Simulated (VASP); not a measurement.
Here is the system:

```
SnO
1.0
    0.00000     2.36714     2.36714
    2.36714     0.00000     2.36714
    2.36714     2.36714     0.00000
Sn O
1 1
Direct
  0.00000   0.00000   0.00000
  0.25000   0.25000   0.25000
```

The numbers are results of PBEsol GGA, VASP's PBE PAW potentials (set 64) (plane waves; VASP), not measurements. Numerical set-up: 520 eV cut-off, 9×9×9 Γ-centred mesh, Gaussian smearing of 0.050 eV, potentials Sn_d O.

Energy and stress use the plane-wave basis of the starting cell.

**Question.** The ions, cell shape and volume are relaxed. What does this cell relax into?

**Answer.** 
```
SnO
1.0
    0.00000     2.66285     2.66285
    2.66285     0.00000     2.66285
    2.66285     2.66285     0.00000
Sn O
1 1
Direct
  0.00000   0.00000   0.00000
  0.25000   0.25000   0.25000
```
Space group F-43m (216), at a tolerance of 0.03 Å.

**Question.** How do energy and volume change from the first to the last step?

**Answer.** The energy (σ→0) changes by -733.3 meV/atom and the volume by +42.4 %, in 3 ionic steps.

The structure was generated: SnO was put into the zinc blende type (F-43m), which need not be its known phase. This run relaxes it. Symmetry was kept, so distortions that lower it aren't found.
